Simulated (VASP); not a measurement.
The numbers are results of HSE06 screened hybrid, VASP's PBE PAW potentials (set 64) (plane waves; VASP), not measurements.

The input files of a VASP run:

**POSCAR**
```
NSi63
1
   10.9370747000     0.0000000000     0.0000000000
    0.0000000000    10.9370747000     0.0000000000
    0.0000000000     0.0000000000    10.9370747000
Si N
63 1
Direct
  0.4999059104   0.9998792580   0.9990506137
  0.6242834681   0.1277854696   0.1287491052
  0.7496227004   0.2501003589   0.9997641500
  0.8719568879   0.3754349622   0.1287062183
  0.7495184730   0.0004560987   0.2493524571
  0.8716785688   0.1280141216   0.3763406305
  0.9999249286   0.9998882125   0.9990476115
  0.1250494471   0.1248831032   0.1257563723
  0.2500861809   0.2499439349   0.9981677713
  0.3745951416   0.3745140808   0.1261412622
  0.4999266019   0.4998258026   0.9989678170
  0.6252676275   0.6250299691   0.1263925563
  0.7496765581   0.7495377707   0.9984089547
  0.8748842283   0.8748263429   0.1258021548
  0.2501653666   0.9990875602   0.2492941918
  0.3747458341   0.1251891306   0.3756784573
  0.4996612073   0.2561051629   0.2552485573
  0.6077578570   0.3917863452   0.3922314024
  0.7436163454   0.4998655710   0.2554034511
  0.8745136790   0.6249859463   0.3757733711
  0.4999220176   0.9996869631   0.4987218404
  0.6252838725   0.1251098244   0.6261770972
  0.7432280846   0.2563515052   0.4995001442
  0.8745293149   0.3745575830   0.6260926842
  0.7498954769   0.9989830903   0.7489576509
  0.8748893444   0.1250141657   0.8756880553
  0.9998751527   0.4997490547   0.9990712185
  0.1278834819   0.6242154024   0.1287496900
  0.2502647899   0.7494470581   0.9996605405
  0.3755373497   0.8718320280   0.1286926874
  0.9991307987   0.2500563905   0.2492069364
  0.1253644952   0.3745244932   0.3756288894
  0.2562074512   0.4996320369   0.2552793205
  0.3918925508   0.6077042216   0.3923372397
  0.4999739291   0.7434070303   0.2553268172
  0.6251869787   0.8742350178   0.3757090089
  0.9998389377   0.9999301122   0.4995771300
  0.1279606831   0.1276771455   0.6247004519
  0.2558413920   0.2556789637   0.4990393630
  0.3915969549   0.3915663345   0.6083677118
  0.6081284808   0.6081317782   0.6084220152
  0.7440812673   0.7438656387   0.4991730859
  0.8722174988   0.8718919715   0.6247911900
  0.2501510466   0.0004681274   0.7487465382
  0.3758335439   0.1280439352   0.8724258300
  0.5006620706   0.2561482830   0.7425971524
  0.6250963378   0.3747343972   0.8753508883
  0.7436217721   0.4991644457   0.7427017158
  0.8717717613   0.6240098296   0.8725890122
  0.0004627337   0.7495034651   0.2493773491
  0.1279081763   0.8717463093   0.3762860334
  0.0000076409   0.4998130447   0.4987554713
  0.1255266236   0.6250457036   0.6262498246
  0.2563271953   0.7432721385   0.4993114978
  0.3747448296   0.8742247912   0.6261151223
  0.0007253505   0.2499387790   0.7487857824
  0.1280776121   0.3755928374   0.8726310097
  0.2561870848   0.5002997199   0.7428834788
  0.3749547057   0.6248846681   0.8752473670
  0.4994264095   0.7435942690   0.7428816608
  0.6241893787   0.8716772913   0.8727404892
  0.9993176914   0.7496615009   0.7489230213
  0.1251353148   0.8747662725   0.8757488678
  0.4995614056   0.5000451798   0.4981190136
```

**KPOINTS**
```
Automatic mesh
0
Gamma
1 1 1
0 0 0
```

INCAR:
```
SYSTEM = NSi63
PREC = Normal; ENCUT = 400; LREAL = Auto
LASPH = .True.; ISYM = 0; NELECT = 255.0
EDIFF = 1E-5; NELM = 50; NELMIN = 4
ALGO = Normal
ISMEAR = 0; SIGMA = 0.05
GGA = PE; LHFCALC = .True.; AEXX = 0.25
HFSCREEN = 0.2; PRECFOCK = Fast
ISPIN = 2; MAGMOM = 64*0.0156; NUPDOWN = 1
ISIF = 0
LWAVE = .False.; LCHARG = .False.; LORBIT = 10
```

POTCAR, in this order: Si N (PBE.64 set). Program: vasp_gam. Read from the step before: WAVECAR.

What VASP printed:

**OSZICAR**
```
       N       E                     dE             d eps       ncg     rms          rms(c)
DAV:   1    -0.409735413071E+03   -0.40974E+03   -0.13091E+01   648   0.797E+00    0.189E+01
DAV:   2    -0.410043550151E+03   -0.30814E+00   -0.49167E-01   711   0.171E+00    0.123E+01
DAV:   3    -0.410043855531E+03   -0.30538E-03   -0.22799E-01   720   0.969E-01    0.745E+00
DAV:   4    -0.410037305464E+03    0.65501E-02   -0.50303E-02   720   0.442E-01    0.441E+00
DAV:   5    -0.410033565587E+03    0.37399E-02   -0.14799E-02   720   0.221E-01    0.255E+00
DAV:   6    -0.410032682671E+03    0.88292E-03   -0.25652E-03   711   0.991E-02    0.148E+00
DAV:   7    -0.410032076971E+03    0.60570E-03   -0.56572E-04   837   0.644E-02    0.844E-01
DAV:   8    -0.410032027644E+03    0.49328E-04   -0.93800E-04   729   0.495E-02    0.475E-01
DAV:   9    -0.410031991505E+03    0.36139E-04   -0.71524E-05   675   0.200E-02    0.275E-01
DAV:  10    -0.410031983625E+03    0.78799E-05   -0.85479E-05   666   0.162E-02
   1 F= -.41003198E+03 E0= -.41003198E+03  d E =-.961096E-06  mag=     1.0000
```

File OUTCAR:
```
------------------------ aborting loop because EDIFF is reached ----------------------------------------
  volume of cell :     1308.29
      direct lattice vectors                 reciprocal lattice vectors
    10.937074700  0.000000000  0.000000000     0.091432127  0.000000000  0.000000000
     0.000000000 10.937074700  0.000000000     0.000000000  0.091432127  0.000000000
     0.000000000  0.000000000 10.937074700     0.000000000  0.000000000  0.091432127
 POSITION                                       TOTAL-FORCE (eV/Angst)
 -----------------------------------------------------------------------------------
      5.46751     10.93575     10.92669        -0.002140     -0.004590      0.087863
      6.82783      1.39760      1.40814         0.150072     -0.013873     -0.112816
      8.19868      2.73537     10.93450         0.007703     -0.012244      0.053925
      9.53666      4.10616      1.40767         0.013192     -0.146258     -0.111320
      8.19754      0.00499      2.72719         0.015431     -0.048608      0.088075
      9.53361      1.40010      4.11607         0.022906     -0.022600     -0.231773
     10.93625     10.93585     10.92666         0.001504     -0.011242      0.076287
      1.36768      1.36586      1.37541        -0.036440     -0.031674     -0.113147
      2.73521      2.73366     10.91704         0.007582      0.000571      0.133171
      4.09698      4.09609      1.37962         0.045595      0.051843     -0.100125
      5.46773      5.46663     10.92579         0.003556     -0.008757      0.094824
      6.83860      6.83600      1.38236        -0.049565     -0.039950     -0.099725
      8.19927      8.19775     10.91967         0.000601     -0.008911      0.128914
      9.56867      9.56804      1.37591         0.029140      0.033502     -0.116014
      2.73608     10.92710      2.72655        -0.008807      0.038272      0.086741
      4.09862      1.36920      4.10882         0.037702     -0.006887     -0.063576
      5.46483      2.80104      2.79167        -0.336259     -0.067947      0.033876
      6.64709      4.28500      4.28986        -0.065483      0.072591     -0.028282
      8.13299      5.46707      2.79337         0.063584      0.334880      0.035475
      9.56462      6.83552      4.10986         0.011798     -0.034795     -0.064074
      5.46768     10.93365      5.45456         0.002560      0.000188      0.105344
      6.83878      1.36834      6.84855        -0.040680     -0.006551     -0.138589
      8.12874      2.80374      5.46307         0.077805     -0.077491      0.380619
      9.56479      4.09656      6.84762         0.012167      0.041575     -0.139046
      8.20166     10.92595      8.19141         0.002893      0.033399      0.097414
      9.56873      1.36729      9.57747         0.034545     -0.032696     -0.045701
     10.93571      5.46579     10.92692         0.000761      0.008442      0.088012
      1.39867      6.82709      1.40814        -0.018046      0.148374     -0.114650
      2.73716      8.19676     10.93336        -0.012241      0.009219      0.062758
      4.10728      9.53529      1.40752        -0.145327      0.018899     -0.110869
     10.92757      2.73489      2.72559         0.049998     -0.013624      0.095745
      1.37112      4.09620      4.10828        -0.012466      0.046430     -0.063027
      2.80216      5.46451      2.79201        -0.068171     -0.341740      0.031053
      4.28616      6.64651      4.29102         0.060810     -0.055141     -0.040490
      5.46825      8.13070      2.79253         0.340320      0.064652      0.037782
      6.83772      9.56157      4.10916        -0.040987      0.022020     -0.064984
     10.93531     10.93631      5.46391         0.002467     -0.004967      0.050264
      1.39952      1.39641      6.83240        -0.031300     -0.023109      0.076896
      2.79816      2.79638      5.45803        -0.050909     -0.054463     -0.227651
      4.28293      4.28259      6.65376         0.028613      0.029836     -0.138058
      6.65115      6.65118      6.65436        -0.023144     -0.024007     -0.132466
      8.13807      8.13571      5.45949         0.048361      0.049074     -0.228308
      9.53951      9.53595      6.83339         0.020939      0.029504      0.074026
      2.73592      0.00512      8.18910        -0.000823     -0.041261      0.104903
      4.11052      1.40043      9.54179        -0.164042     -0.024976     -0.068750
      5.47578      2.80151      8.12184         0.314406     -0.058734      0.153196
      6.83673      4.09850      9.57378        -0.047988      0.048984     -0.088530
      8.13305      5.45940      8.12298         0.054497     -0.321689      0.150032
      9.53463      6.82484      9.54357         0.023115      0.164629     -0.069959
      0.00506      8.19738      2.72746        -0.039464      0.008199      0.080785
      1.39894      9.53435      4.11547        -0.019484      0.025553     -0.221918
      0.00008      5.46649      5.45493        -0.001324     -0.007816      0.105476
      1.37289      6.83617      6.84934        -0.018510     -0.030906     -0.139264
      2.80347      8.12922      5.46101        -0.065276      0.066107      0.393118
      4.09861      9.56146      6.84787         0.030704      0.024244     -0.141483
      0.00793      2.73360      8.18953        -0.041619     -0.006510      0.100990
      1.40079      4.10789      9.54403        -0.029222     -0.157475     -0.072208
      2.80194      5.47182      8.12497        -0.046063      0.319698      0.137660
      4.10091      6.83441      9.57265         0.040091     -0.037301     -0.079946
      5.46226      8.13275      8.12495        -0.324066      0.044463      0.136968
      6.82681      9.53360      9.54523         0.160641      0.028998     -0.073184
     10.92961      8.19910      8.19103         0.035641     -0.002784      0.105942
      1.36861      9.56738      9.57813        -0.035244      0.039831     -0.049362
      5.46374      5.46903      5.44796         0.023393     -0.022397      0.101161
 -----------------------------------------------------------------------------------
    total drift:                                0.010563      0.011750      0.039984
  FREE ENERGIE OF THE ION-ELECTRON SYSTEM (eV)
  ---------------------------------------------------
  free  energy   TOTEN  =      -410.0319836253 eV

  energy  without entropy=     -410.0319826642  energy(sigma->0) =     -410.03198314

  exchange ACFDT corr.  =         0.00000000  see jH, gK, PRB 81, 115126

 total charge

# of ion       s       p       d       tot
------------------------------------------
    1        0.746   0.923   0.000   1.670
    2        0.748   0.936   0.000   1.684
    3        0.747   0.954   0.000   1.701
    4        0.748   0.937   0.000   1.684
    5        0.747   0.954   0.000   1.701
    6        0.748   0.934   0.000   1.681
    7        0.747   0.954   0.000   1.702
    8        0.746   0.950   0.000   1.697
    9        0.747   0.954   0.000   1.701
   10        0.748   0.955   0.000   1.703
   11        0.748   0.951   0.000   1.699
   12        0.748   0.955   0.000   1.704
   13        0.747   0.954   0.000   1.701
   14        0.746   0.950   0.000   1.696
   15        0.747   0.954   0.000   1.701
   16        0.748   0.955   0.000   1.703
   17        0.748   0.941   0.000   1.689
   18        0.742   0.852   0.000   1.594
   19        0.748   0.941   0.000   1.689
   20        0.748   0.956   0.000   1.704
   21        0.748   0.950   0.000   1.698
   22        0.749   0.955   0.000   1.703
   23        0.749   0.938   0.000   1.687
   24        0.748   0.955   0.000   1.703
...
```
(Selected blocks of OUTCAR.)

**OUTCAR**
```
 val. band max:        5.1897755392   @ k =   0.0000   0.0000   0.0000

 cond. band min:       5.4866712173   @ k =   0.0000   0.0000   0.0000


 Fermi energy:         5.4222495250

 spin component 1

 k-point     1 :       0.0000    0.0000    0.0000
  band No.  band energies     occupation
      1     -13.0318      1.00000
      2      -7.7548      1.00000
      3      -6.7196      1.00000
      4      -6.7135      1.00000
      5      -6.7078      1.00000
      6      -6.6250      1.00000
      7      -6.6216      1.00000
      8      -6.4306      1.00000
      9      -5.7708      1.00000
     10      -5.7699      1.00000
     11      -5.7674      1.00000
     12      -5.6445      1.00000
     13      -5.6386      1.00000
     14      -5.6332      1.00000
     15      -5.5989      1.00000
     16      -5.5957      1.00000
     17      -5.5906      1.00000
     18      -5.5632      1.00000
     19      -5.5564      1.00000
     20      -5.3549      1.00000
     21      -5.3479      1.00000
     22      -5.3312      1.00000
     23      -5.3216      1.00000
     24      -4.4635      1.00000
     25      -3.6755      1.00000
     26      -3.6543      1.00000
     27      -3.6421      1.00000
     28      -3.3414      1.00000
     29      -3.3406      1.00000
     30      -3.2289      1.00000
     31      -3.2203      1.00000
     32      -3.2180      1.00000
     33      -3.2014      1.00000
     34      -3.1973      1.00000
     35      -3.1906      1.00000
     36      -3.1711      1.00000
     37      -3.1296      1.00000
     38      -3.1163      1.00000
     39      -3.1091      1.00000
     40      -3.0776      1.00000
     41      -3.0743      1.00000
     42      -2.4946      1.00000
     43      -2.4745      1.00000
     44      -2.4426      1.00000
     45      -2.3726      1.00000
     46      -1.4407      1.00000
     47      -1.3650      1.00000
     48      -1.3315      1.00000
     49      -1.3111      1.00000
...
```

The cell is charged, with a uniform compensating background. The supercell is sampled at Γ alone, which is coarse: total energies, pressure and levels can be off, energies of defects by several tenths of an eV.

The cell is a supercell with a defect, built from Si (diamond): N_Si, charge +2. The unpaired hole isn't bound at N but spread over the cell in silicon's valence band (no site moment is much above 0.01 μB), so the printed "cond. band min" is this hole's empty level, not silicon's conduction band edge. The cell's shape comes from a PBE relaxation.
